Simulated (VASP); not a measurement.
# LaP (Fm-3m) in VASP: notebook, part 2 of 2

VASP 6.6.1. The steps go on from the part before.

### Step 3. Single point, PBEsol

File INCAR:

```
SYSTEM = LaP
ALGO = Normal
EDIFF = 1E-7
ENCUT = 520
GGA = PS
ISIF = 2
ISMEAR = 0
LASPH = .TRUE.
LCHARG = .FALSE.
LREAL = .FALSE.
LWAVE = .FALSE.
NBANDS = 15
NELM = 100
PREC = Accurate
SIGMA = 0.05
```

File KPOINTS:

```
k-points
0
G
  10 10 10
  0 0 0
```

File POSCAR:

```
LaP
1.0
    0.0000000000      3.0124996987      3.0124996987
    3.0124996987      0.0000000000      3.0124996987
    3.0124996987      3.0124996987      0.0000000000
La P
1 1
Direct
    0.5000000000      0.5000000000      0.5000000000
    0.0000000000      0.0000000000      0.0000000000
```

Potentials or basis: VASP PAW PBE potentials, release 64 (La, P).

Launch:

```sh
$ cat potpaw_PBE.64/La/POTCAR potpaw_PBE.64/P/POTCAR > POTCAR
$ mpirun -np 1 vasp_std > vasp.out
```

OUTCAR:

```text
SYSTEM = LaP
   EDIFF = 1E-7
   ENCUT = 520
   GGA = PS
   ISIF = 2
   ISMEAR = 0
   LASPH = .TRUE.
   LREAL = .FALSE.
   NELM = 100
   PREC = Accurate

 ion  position               nearest neighbor table
   1  0.500  0.500  0.500-   2 3.01   2 3.01   2 3.01   2 3.01   2 3.01   2 3.01
   2  0.000  0.000  0.000-   1 3.01   1 3.01   1 3.01   1 3.01   1 3.01   1 3.01

  LATTYP: Found a face centered cubic cell.
 ALAT       =     6.0249993974

  Lattice vectors:

 A1 = (   0.0000000000,   3.0124996987,   3.0124996987)
 A2 = (   3.0124996987,   0.0000000000,   3.0124996987)
 A3 = (   3.0124996987,   3.0124996987,   0.0000000000)

Analysis of symmetry for initial positions (statically):
=====================================================================
 Subroutine PRICEL returns:
 Original cell was already a primitive cell.

 Routine SETGRP: Setting up the symmetry group for a
 face centered cubic supercell.

 Subroutine GETGRP returns: Found 48 space group operations
 (whereof 48 operations were pure point group operations)
 out of a pool of 48 trial point group operations.

The static configuration has the point symmetry O_h .

Analysis of symmetry for dynamics (positions and initial velocities):
=====================================================================
 Subroutine PRICEL returns:
 Original cell was already a primitive cell.

 Routine SETGRP: Setting up the symmetry group for a
 face centered cubic supercell.

 Subroutine GETGRP returns: Found 48 space group operations
 (whereof 48 operations were pure point group operations)
 out of a pool of 48 trial point group operations.

The dynamic configuration has the point symmetry O_h .

 Subroutine INISYM returns: Found 48 space group operations
 (whereof 48 operations are pure point group operations),
 and found     1 'primitive' translations

----------------------------------------------------------------------------------------

                                     Primitive cell

  volume of cell :      54.6778

[... 119 lines left out ...]
 non-spin polarized calculation
 Gauss-broadening in eV      SIGMA  =   0.05
  energy-cutoff  :      520.00
  volume of cell :       54.68
 maximum number of plane-waves:      1488
   NGX = 15   NGY = 15   NGZ = 15

 number of electron      15.9999999 magnetization

 Free energy of the ion-electron system (eV)
  ---------------------------------------------------
  ext. energy  EPLUGINS =         0.00000000
  ---------------------------------------------------
  free energy    TOTEN  =       -14.21974479 eV

  energy without entropy =      -14.21927266  energy(sigma->0) =      -14.21950873

 E-fermi :   6.3318     XC(G=0):  -9.8509

 val. band max:        6.3163493442   @ k =   0.1000   0.1000   0.0000
 cond. band min:       6.4685373157   @ k =   0.0000   0.0000   0.0000
 fundamental gap:      0.1521879715
 Fermi energy:         6.3317745734

 k-point     1 :       0.0000    0.0000    0.0000
  band No.  band energies     occupation
      1     -25.3608      2.00000
      2      -8.8833      2.00000
      3      -8.8833      2.00000
      4      -8.8833      2.00000
      5      -2.8032      2.00000
      6       6.4685      0.00011
      7       6.4685      0.00011
      8       6.4685      0.00011
      9       8.0951      0.00000
     10       8.0951      0.00000
     11       8.0951      0.00000
     12       8.9705      0.00000
     13       8.9705      0.00000
     14       9.0756      0.00000
[... 401 lines left out ...]
      2      -9.3410      2.00000
      3      -9.0561      2.00000
      4      -9.0363      2.00000
      5      -2.1586      2.00000
      6       4.5986      2.00000
      7       5.7268      2.00000
      8       5.9635      2.00000
      9       6.8816      0.00000
     10       9.3307      0.00000
     11       9.3706      0.00000
     12       9.4210      0.00000
     13       9.4271      0.00000
     14       9.5671      0.00000
     15       9.7673      0.00000

 [... further k-points ...]

------------------------ aborting loop because EDIFF is reached ----------------------------------------

  FORCE on cell =-STRESS in cart. coord.  units (eV):
  Direction    XX          YY          ZZ          XY          YZ          ZX
  --------------------------------------------------------------------------------------
  -------------------------------------------------------------------------------------
  Total       -0.6079158     -0.6079158     -0.6079158      0.0000000      0.0000000      0.0000000
  in kB      -17.8132430    -17.8132430    -17.8132430      0.0000000      0.0000000      0.0000000
  external PRESSURE =     -17.8132430 kB  Pullay stress =       0.0000000 kB

 VOLUME and BASIS-vectors are now :
 -----------------------------------------------------------------------------
  energy-cutoff  :      520.00
  volume of cell :       54.68
      direct lattice vectors                 reciprocal lattice vectors
     0.000000000  3.012499699  3.012499699    -0.165975120  0.165975120  0.165975120
     3.012499699  0.000000000  3.012499699     0.165975120 -0.165975120  0.165975120
     3.012499699  3.012499699  0.000000000     0.165975120  0.165975120 -0.165975120

 POSITION                                       TOTAL-FORCE (eV/Angst)
 -----------------------------------------------------------------------------------
      3.01250      3.01250      3.01250         0.000000      0.000000      0.000000
      0.00000      0.00000      0.00000         0.000000      0.000000      0.000000
 -----------------------------------------------------------------------------------
    total drift:                                0.000000     -0.000000      0.000000

  FREE ENERGIE OF THE ION-ELECTRON SYSTEM (eV)
  ---------------------------------------------------
  free  energy   TOTEN  =       -14.2197447914 eV

  energy  without entropy=      -14.2192726647  energy(sigma->0) =      -14.21950873
```

OSZICAR:

```text
N       E                     dE             d eps       ncg     rms          rms(c)
DAV:   1     0.124034399188E+03    0.12403E+03   -0.59844E+03  1418   0.137E+03
DAV:   2    -0.186353659572E+01   -0.12590E+03   -0.11547E+03  1753   0.213E+02
DAV:   3    -0.137678279831E+02   -0.11904E+02   -0.11562E+02  2039   0.952E+01
DAV:   4    -0.145135425273E+02   -0.74571E+00   -0.74338E+00  2614   0.166E+01
DAV:   5    -0.145323517218E+02   -0.18809E-01   -0.18806E-01  1813   0.248E+00    0.392E+00
DAV:   6    -0.142325971186E+02    0.29975E+00   -0.11350E+00  2391   0.460E+00    0.261E+00
DAV:   7    -0.142195462221E+02    0.13051E-01   -0.75007E-02  2373   0.159E+00    0.125E+00
DAV:   8    -0.142186300727E+02    0.91615E-03   -0.22186E-02  2183   0.155E+00    0.216E-01
DAV:   9    -0.142190034003E+02   -0.37333E-03   -0.24816E-03  2653   0.412E-01    0.182E-01
DAV:  10    -0.142198217405E+02   -0.81834E-03   -0.62152E-03  2199   0.718E-01    0.639E-02
DAV:  11    -0.142196386846E+02    0.18306E-03   -0.15841E-03  2503   0.380E-01    0.430E-02
DAV:  12    -0.142197082158E+02   -0.69531E-04   -0.23859E-04  2335   0.981E-02    0.327E-02
DAV:  13    -0.142197386489E+02   -0.30433E-04   -0.13651E-04  2174   0.685E-02    0.170E-02
DAV:  14    -0.142197453032E+02   -0.66543E-05   -0.95951E-05  2373   0.716E-02    0.542E-03
DAV:  15    -0.142197450867E+02    0.21641E-06   -0.67691E-06  2520   0.188E-02    0.226E-03
DAV:  16    -0.142197447890E+02    0.29779E-06   -0.45488E-07  2231   0.426E-03    0.777E-04
DAV:  17    -0.142197447914E+02   -0.23983E-08   -0.16086E-07  1239   0.318E-03
   1 F= -.14219745E+02 E0= -.14219509E+02  d E =-.472127E-03
```

stdout:

```text
POSCAR found type information on POSCAR LaP
 POSCAR found :  2 types and       2 ions
 scaLAPACK will be used
 -----------------------------------------------------------------------------
|                                                                             |
|                                                                             |
|     You enforced a specific xc type in the INCAR file but a different       |
|     I HOPE YOU KNOW WHAT YOU ARE DOING!                                     |
|                                                                             |
 -----------------------------------------------------------------------------

 LDA part: xc-table for (Slater+PW92), standard interpolation
 POSCAR, INCAR and KPOINTS ok, starting setup
 FFT: planning ... GRIDC
 FFT: planning ... GRID_SOFT
 FFT: planning ... GRID
 WAVECAR not read
 entering main loop
```

Wall time 48 s (1 thread of Intel Xeon Platinum 8488C (Sapphire Rapids), shared host); peak memory 0.2 GiB.

What came out:

```
Free energy            : -14.2197 eV
Pressure               : -1.8 GPa
Band gap on the k mesh : none (metal or under the smearing width)
```

Levels at points of the mesh, in eV from the Fermi level:
```
           k point  band 5  band 6  band 7  band 8  band 9  band 10  band 11  band 12
(0.00, 0.00, 0.00)   -9.13    0.14    0.14    0.14    1.76     1.76     1.76     2.64
(0.50, 0.00, 0.00)   -7.63   -3.06   -1.65   -1.65    2.56     2.89     2.89     3.19
(0.50, 0.50, 0.00)   -8.75   -0.88   -0.13   -0.08   -0.08     3.04     3.08     3.16
```

Caveat: the PAW data sets were made with another functional, which shifts forces and pressure a little. The run has no spin-orbit coupling, so splittings on La are missing.
